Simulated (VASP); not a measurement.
# MnO2 (Pyrolusite): structure and properties in VASP, part 5 of 16

Wanted: the relaxed cell of MnO2 (Pyrolusite) and its properties. The start is a cell from a database of measured crystal structures.

VASP 6.6.1, plane waves and PAW; the level of theory is named at each step.

So far, gap on the k-mesh (eV): step 2 (magnetic order: ferromagnetic) 0.127; step 3 (magnetic order: antiferromagnetic within the cell) 0.376.

**5. Magnetic order: antiferromagnetic, q = (1/2, 1/2, 1/2)**

Level of this step: r2SCAN with rVV10, spin-polarised from an antiferromagnetic start; plane waves and PAW (Mn_pv, O) (VASP).

Next, a pattern with opposite moments, which needs a doubled cell; q is given in the reciprocal vectors of the primitive cell.

The input, INCAR:

```
SYSTEM = MnO2
PREC = Accurate
ENCUT = 520
EDIFF = 1E-06
NELM = 100
ISMEAR = 0
SIGMA = 0.05
LREAL = .FALSE.
ALGO = Normal
METAGGA = R2SCAN
LUSE_VDW = .TRUE.
IVDW_NL = 2
BPARAM = 11.95
CPARAM = 0.0093
LASPH = .TRUE.
NBANDS = 68
ISPIN = 2
MAGMOM = 4 -4 4 -4 0 0 0 0 0 0 0 0
LMAXMIX = 4
LORBIT = 11
LWAVE = .FALSE.
LCHARG = .FALSE.
KPAR = 8
ISIF = 2
```

The input, POSCAR:

```
MnO2
1.0
   -4.3983000000      0.0000000000     -2.8730000000
    0.0000000000     -4.3983000000      2.8730000000
   -4.3983000000      0.0000000000      2.8730000000
Mn O
4 8
Direct
    0.0000000000      0.0000000000      0.0000000000
    0.5000000000      0.0000000000      0.5000000000
    0.2500000000      0.5000000000      0.2500000000
    0.7500000000      0.5000000000      0.7500000000
    0.6948500000      0.6948500000      0.0000000000
    0.1948500000      0.6948500000      0.5000000000
    0.2500000000      0.1948500000      0.5551500000
    0.7500000000      0.1948500000      0.0551500000
    0.3051500000      0.3051500000      0.0000000000
    0.8051500000      0.3051500000      0.5000000000
    0.2500000000      0.8051500000      0.9448500000
    0.7500000000      0.8051500000      0.4448500000
```

The input, KPOINTS:

```
Automatic mesh
0
Gamma
5 5 5
0 0 0
```

The projector-augmented-wave data sets are Mn_pv and O (PBE family, release 64).

The run is started by

```
mpirun -np 8 vasp_std
```

Log:

```text
[... set-up lines as in an earlier step ...]
 entering main loop
       N       E                     dE             d eps       ncg     rms          rms(c)
Total rVV10 correction in eV:      2.4339639   101.4595388
Total rVV10 correction in eV:      2.4339639   101.4595388
Total rVV10 correction in eV:      2.4339639   101.4595388
Total rVV10 correction in eV:      2.4339639   101.4595388
Total rVV10 correction in eV:      2.4339639   101.4595388
Total rVV10 correction in eV:      2.4339639   101.4595388
Total rVV10 correction in eV:      2.4339639   101.4595388
Total rVV10 correction in eV:      2.4339639   101.4595388
DAV:   1     0.141555159583E+04    0.14156E+04   -0.54016E+04  4992   0.183E+03
DAV:   2     0.551593208330E+01   -0.14100E+04   -0.12862E+04  5088   0.557E+02
DAV:   3    -0.178820518880E+03   -0.18434E+03   -0.17565E+03  5220   0.209E+02
DAV:   4    -0.186645252887E+03   -0.78247E+01   -0.77703E+01  5332   0.416E+01
DAV:   5    -0.186743531974E+03   -0.98279E-01   -0.98142E-01  5428   0.522E+00    0.658E+01
Total rVV10 correction in eV:      2.5019223   101.4595405
Total rVV10 correction in eV:      2.5019223   101.4595405
Total rVV10 correction in eV:      2.5019223   101.4595405
Total rVV10 correction in eV:      2.5019223   101.4595405
Total rVV10 correction in eV:      2.5019223   101.4595405
Total rVV10 correction in eV:      2.5019223   101.4595405
Total rVV10 correction in eV:      2.5019223   101.4595405
Total rVV10 correction in eV:      2.5019223   101.4595405
DAV:   6    -0.135749535875E+03    0.50994E+02   -0.14702E+02  5812   0.108E+02    0.582E+01
Total rVV10 correction in eV:      2.5182642   101.4595432
Total rVV10 correction in eV:      2.5182642   101.4595432
Total rVV10 correction in eV:      2.5182642   101.4595432
Total rVV10 correction in eV:      2.5182642   101.4595432
Total rVV10 correction in eV:      2.5182642   101.4595432
Total rVV10 correction in eV:      2.5182642   101.4595432
Total rVV10 correction in eV:      2.5182642   101.4595432
Total rVV10 correction in eV:      2.5182642   101.4595432
DAV:   7    -0.131547179871E+03    0.42024E+01   -0.88382E+01  4984   0.947E+01    0.278E+01
Total rVV10 correction in eV:      2.5353535   101.4595410
Total rVV10 correction in eV:      2.5353535   101.4595410
Total rVV10 correction in eV:      2.5353535   101.4595410
Total rVV10 correction in eV:      2.5353535   101.4595410
Total rVV10 correction in eV:      2.5353535   101.4595410
Total rVV10 correction in eV:      2.5353535   101.4595410
Total rVV10 correction in eV:      2.5353535   101.4595410
Total rVV10 correction in eV:      2.5353535   101.4595410
DAV:   8    -0.128530293396E+03    0.30169E+01   -0.91287E+00  5312   0.234E+01    0.123E+01
Total rVV10 correction in eV:      2.5645088   101.4595412
Total rVV10 correction in eV:      2.5645088   101.4595412
Total rVV10 correction in eV:      2.5645088   101.4595412
Total rVV10 correction in eV:      2.5645088   101.4595412
Total rVV10 correction in eV:      2.5645088   101.4595412
Total rVV10 correction in eV:      2.5645088   101.4595412
Total rVV10 correction in eV:      2.5645088   101.4595412
Total rVV10 correction in eV:      2.5645088   101.4595412
DAV:   9    -0.128343575032E+03    0.18672E+00   -0.23033E+00  6324   0.154E+01    0.595E+00
Total rVV10 correction in eV:      2.5712847   101.4595415
Total rVV10 correction in eV:      2.5712847   101.4595415
Total rVV10 correction in eV:      2.5712847   101.4595415
Total rVV10 correction in eV:      2.5712847   101.4595415
Total rVV10 correction in eV:      2.5712847   101.4595415
Total rVV10 correction in eV:      2.5712847   101.4595415
Total rVV10 correction in eV:      2.5712847   101.4595415
Total rVV10 correction in eV:      2.5712847   101.4595415
DAV:  10    -0.128430887907E+03   -0.87313E-01   -0.74216E-01  5184   0.475E+00    0.290E+00
Total rVV10 correction in eV:      2.5702932   101.4595415
Total rVV10 correction in eV:      2.5702932   101.4595415
Total rVV10 correction in eV:      2.5702932   101.4595415
Total rVV10 correction in eV:      2.5702932   101.4595415
Total rVV10 correction in eV:      2.5702932   101.4595415
Total rVV10 correction in eV:      2.5702932   101.4595415
Total rVV10 correction in eV:      2.5702932   101.4595415
Total rVV10 correction in eV:      2.5702932   101.4595415
DAV:  11    -0.128406053818E+03    0.24834E-01   -0.63426E-02  5360   0.156E+00    0.127E+00
Total rVV10 correction in eV:      2.5702006   101.4595415
Total rVV10 correction in eV:      2.5702006   101.4595415
Total rVV10 correction in eV:      2.5702006   101.4595415
Total rVV10 correction in eV:      2.5702006   101.4595415
Total rVV10 correction in eV:      2.5702006   101.4595415
Total rVV10 correction in eV:      2.5702006   101.4595415
Total rVV10 correction in eV:      2.5702006   101.4595415
Total rVV10 correction in eV:      2.5702006   101.4595415
DAV:  12    -0.128406526996E+03   -0.47318E-03   -0.11830E-02  5172   0.522E-01    0.508E-01
Total rVV10 correction in eV:      2.5700570   101.4595415
Total rVV10 correction in eV:      2.5700570   101.4595415
Total rVV10 correction in eV:      2.5700570   101.4595415
Total rVV10 correction in eV:      2.5700570   101.4595415
Total rVV10 correction in eV:      2.5700570   101.4595415
Total rVV10 correction in eV:      2.5700570   101.4595415
Total rVV10 correction in eV:      2.5700570   101.4595415
Total rVV10 correction in eV:      2.5700570   101.4595415
DAV:  13    -0.128404841667E+03    0.16853E-02   -0.17307E-03  6060   0.668E-01    0.193E-01
Total rVV10 correction in eV:      2.5709024   101.4595414
Total rVV10 correction in eV:      2.5709024   101.4595414
Total rVV10 correction in eV:      2.5709024   101.4595414
Total rVV10 correction in eV:      2.5709024   101.4595414
Total rVV10 correction in eV:      2.5709024   101.4595414
Total rVV10 correction in eV:      2.5709024   101.4595414
Total rVV10 correction in eV:      2.5709024   101.4595414
Total rVV10 correction in eV:      2.5709024   101.4595414
DAV:  14    -0.128404863679E+03   -0.22013E-04   -0.67255E-04  5172   0.165E-01    0.123E-01
Total rVV10 correction in eV:      2.5708667   101.4595414
Total rVV10 correction in eV:      2.5708667   101.4595414
Total rVV10 correction in eV:      2.5708667   101.4595414
Total rVV10 correction in eV:      2.5708667   101.4595414
Total rVV10 correction in eV:      2.5708667   101.4595414
Total rVV10 correction in eV:      2.5708667   101.4595414
Total rVV10 correction in eV:      2.5708667   101.4595414
Total rVV10 correction in eV:      2.5708667   101.4595414
DAV:  15    -0.128404902537E+03   -0.38857E-04   -0.77693E-05  5160   0.104E-01    0.374E-02
Total rVV10 correction in eV:      2.5707228   101.4595414
Total rVV10 correction in eV:      2.5707228   101.4595414
Total rVV10 correction in eV:      2.5707228   101.4595414
Total rVV10 correction in eV:      2.5707228   101.4595414
Total rVV10 correction in eV:      2.5707228   101.4595414
Total rVV10 correction in eV:      2.5707228   101.4595414
Total rVV10 correction in eV:      2.5707228   101.4595414
Total rVV10 correction in eV:      2.5707228   101.4595414
DAV:  16    -0.128404939270E+03   -0.36734E-04   -0.31381E-05  5200   0.372E-02    0.170E-02
Total rVV10 correction in eV:      2.5706951   101.4595414
Total rVV10 correction in eV:      2.5706951   101.4595414
Total rVV10 correction in eV:      2.5706951   101.4595414
Total rVV10 correction in eV:      2.5706951   101.4595414
Total rVV10 correction in eV:      2.5706951   101.4595414
Total rVV10 correction in eV:      2.5706951   101.4595414
Total rVV10 correction in eV:      2.5706951   101.4595414
Total rVV10 correction in eV:      2.5706951   101.4595414
DAV:  17    -0.128404918245E+03    0.21025E-04   -0.10938E-05  4564   0.270E-02    0.967E-03
Total rVV10 correction in eV:      2.5706933   101.4595414
Total rVV10 correction in eV:      2.5706933   101.4595414
Total rVV10 correction in eV:      2.5706933   101.4595414
Total rVV10 correction in eV:      2.5706933   101.4595414
Total rVV10 correction in eV:      2.5706933   101.4595414
Total rVV10 correction in eV:      2.5706933   101.4595414
Total rVV10 correction in eV:      2.5706933   101.4595414
Total rVV10 correction in eV:      2.5706933   101.4595414
DAV:  18    -0.128404915046E+03    0.31993E-05   -0.62621E-07  2784   0.906E-03    0.304E-03
Total rVV10 correction in eV:      2.5706836   101.4595414
Total rVV10 correction in eV:      2.5706836   101.4595414
Total rVV10 correction in eV:      2.5706836   101.4595414
Total rVV10 correction in eV:      2.5706836   101.4595414
Total rVV10 correction in eV:      2.5706836   101.4595414
Total rVV10 correction in eV:      2.5706836   101.4595414
Total rVV10 correction in eV:      2.5706836   101.4595414
Total rVV10 correction in eV:      2.5706836   101.4595414
DAV:  19    -0.128404913366E+03    0.16799E-05   -0.31622E-07  2784   0.359E-03    0.169E-03
Total rVV10 correction in eV:      2.5706813   101.4595414
Total rVV10 correction in eV:      2.5706813   101.4595414
Total rVV10 correction in eV:      2.5706813   101.4595414
Total rVV10 correction in eV:      2.5706813   101.4595414
Total rVV10 correction in eV:      2.5706813   101.4595414
Total rVV10 correction in eV:      2.5706813   101.4595414
Total rVV10 correction in eV:      2.5706813   101.4595414
Total rVV10 correction in eV:      2.5706813   101.4595414
DAV:  20    -0.128404915010E+03   -0.16444E-05   -0.14498E-07  2784   0.248E-03    0.103E-03
Total rVV10 correction in eV:      2.5706779   101.4595414
Total rVV10 correction in eV:      2.5706779   101.4595414
Total rVV10 correction in eV:      2.5706779   101.4595414
Total rVV10 correction in eV:      2.5706779   101.4595414
Total rVV10 correction in eV:      2.5706779   101.4595414
Total rVV10 correction in eV:      2.5706779   101.4595414
Total rVV10 correction in eV:      2.5706779   101.4595414
Total rVV10 correction in eV:      2.5706779   101.4595414
DAV:  21    -0.128404915756E+03   -0.74573E-06   -0.81329E-09  2780   0.903E-04
Total rVV10 correction in eV:      2.5706739   101.4595414
Total rVV10 correction in eV:      2.5706739   101.4595414
Total rVV10 correction in eV:      2.5706739   101.4595414
Total rVV10 correction in eV:      2.5706739   101.4595414
Total rVV10 correction in eV:      2.5706739   101.4595414
Total rVV10 correction in eV:      2.5706739   101.4595414
Total rVV10 correction in eV:      2.5706739   101.4595414
Total rVV10 correction in eV:      2.5706739   101.4595414
Total rVV10 correction in eV:      2.5706755   101.4595414
Total rVV10 correction in eV:      2.5706755   101.4595414
Total rVV10 correction in eV:      2.5706755   101.4595414
Total rVV10 correction in eV:      2.5706755   101.4595414
Total rVV10 correction in eV:      2.5706755   101.4595414
Total rVV10 correction in eV:      2.5706755   101.4595414
Total rVV10 correction in eV:      2.5706755   101.4595414
Total rVV10 correction in eV:      2.5706755   101.4595414
   1 F= -.12840492E+03 E0= -.12840492E+03  d E =-.300140E-32  mag=    -0.0000
```

It took 4.1 min on 8 MPI ranks of Intel Xeon Platinum 8488C (Sapphire Rapids), shared host; peak memory 5.4 GiB; 32 min of CPU time.

Parts of OUTCAR (step 5):

```text
   ENCUT  =  520.0 eV  38.22 Ry    6.18 a.u.   9.77  9.77  9.77*2*pi/ulx,y,z

   NELECT =     100.0000    total number of electrons

 E-fermi :   4.9980

 spin component 1
 k-point     1 :       0.0000    0.0000    0.0000
  band No.  band energies     occupation
    ...
     46       3.7258      1.00000
     47       3.9542      1.00000
     48       3.9542      1.00000
     49       4.0550      1.00000
     50       4.5903      1.00000
     51       5.7290      0.00000
     52       5.9862      0.00000
     53       6.5463      0.00000
     54       6.6099      0.00000
     55       6.6285      0.00000
    ...

 k-point     2 :       0.2000   -0.0000   -0.0000
  band No.  band energies     occupation
    ...
     46       3.5274      1.00000
     47       3.7992      1.00000
     48       3.9684      1.00000
     49       4.1876      1.00000
     50       4.4116      1.00000
     51       5.9402      0.00000
     52       6.1679      0.00000
     53       6.4617      0.00000
     54       6.6963      0.00000
     55       6.7601      0.00000
    ...

  Total       -2.1479662     -2.1479662     -2.6906732      0.0000000      0.0000000      0.0000000
  in kB      -30.9601249    -30.9601249    -38.7825369      0.0000000      0.0000000      0.0000000
  external PRESSURE =     -33.5675956 kB  Pullay stress =       0.0000000 kB

 POSITION                                       TOTAL-FORCE (eV/Angst)
 -----------------------------------------------------------------------------------
      0.00000      0.00000      0.00000         0.000000     -0.000000      0.288105
     -4.39830      0.00000      0.00000         0.000000      0.000000      0.288105
     -2.19915     -2.19915      1.43650        -0.000000      0.000000      0.288105
     -6.59745     -2.19915      1.43650        -0.000000      0.000000      0.288105
     -3.05616     -3.05616      0.00000         0.032076      0.032076     -0.144052
     -3.05616     -3.05616      2.87300         0.032076      0.032076     -0.144052
     -3.54129     -0.85701      1.43650        -0.032076      0.032076     -0.144052
     -3.54129     -0.85701     -1.43650        -0.032076      0.032076     -0.144052
     -1.34214     -1.34214      0.00000        -0.032076     -0.032076     -0.144052
     -5.74044     -1.34214      0.00000        -0.032076     -0.032076     -0.144052
     -5.25531     -3.54129      4.30950         0.032076     -0.032076     -0.144052
     -5.25531     -3.54129      1.43650         0.032076     -0.032076     -0.144052
 -----------------------------------------------------------------------------------
    total drift:                               -0.000000      0.000002     -0.000808

  FREE ENERGIE OF THE ION-ELECTRON SYSTEM (eV)
  ---------------------------------------------------
  free  energy   TOTEN  =      -128.4049157559 eV

  energy  without entropy=     -128.4049157559  energy(sigma->0) =     -128.40491576

 magnetization (x)
# of ion       s       p       d       tot
------------------------------------------
    1        0.006   0.021   2.680   2.707
    2       -0.006  -0.021  -2.680  -2.707
    3        0.006   0.021   2.680   2.707
    4       -0.006  -0.021  -2.680  -2.707
    5       -0.001   0.000   0.000  -0.000
    6        0.001  -0.000   0.000   0.000
    7       -0.001   0.000   0.000  -0.000
    8        0.001  -0.000   0.000   0.000
    9       -0.001   0.000   0.000  -0.000
   10        0.001  -0.000   0.000   0.000
   11       -0.001   0.000   0.000  -0.000
   12        0.001  -0.000   0.000   0.000
--------------------------------------------------
tot          0.000   0.000   0.000   0.000

[... 3 parts as in an earlier step ...]

[... 13 further parts left out ...]
```

This step gave:

```
free energy (TOTEN)            : -128.4049 eV
Fermi energy                   : 4.998 eV
pressure                       : -3.357 GPa
conduction bottom at k         : -0.4, 0.4, 0.4
gap on the k-mesh              : 1.011 eV
least direct gap on the k-mesh : 1.139 eV
```

Force by atom:

| atom | x (eV/Å) | y (eV/Å) | z (eV/Å) | size |
| --- | --- | --- | --- | --- |
| Mn1 | 0.000 | 0.000 | 0.288 | 0.288 |
| Mn2 | 0.000 | 0.000 | 0.288 | 0.288 |
| Mn3 | 0.000 | 0.000 | 0.288 | 0.288 |
| Mn4 | 0.000 | 0.000 | 0.288 | 0.288 |
| O5 | 0.032 | 0.032 | -0.144 | 0.151 |
| O6 | 0.032 | 0.032 | -0.144 | 0.151 |
| O7 | -0.032 | 0.032 | -0.144 | 0.151 |
| O8 | -0.032 | 0.032 | -0.144 | 0.151 |
| O9 | -0.032 | -0.032 | -0.144 | 0.151 |
| O10 | -0.032 | -0.032 | -0.144 | 0.151 |
| O11 | 0.032 | -0.032 | -0.144 | 0.151 |
| O12 | 0.032 | -0.032 | -0.144 | 0.151 |

The energy lies -14.5 meV an atom from the first pattern. The run ends antiferromagnetic with a largest moment of 2.71 μB, and the mesh shows a gap of 1.01 eV.

(Part 5 of 16 ends here.)

[Lines on the potential files, build, host, timing and source positions are cut from VASP's logs without a mark.]

[Logs are printed without paths, hosts, clocks, repeated set-up lines and the standing remarks that a program may print on its own settings, such as how far it seeks lower states.]

[Hosts, paths, dates, database ids (printed as entryN), source tags and the programs' standing remarks are cut or masked in the printed files.]

[A measured line is paired with the nearest computed mode of its activity, which favours agreement.]

[In band tables of VASP the shares of atoms and orbitals are scaled to a sum of 1 inside the atoms' spheres.]
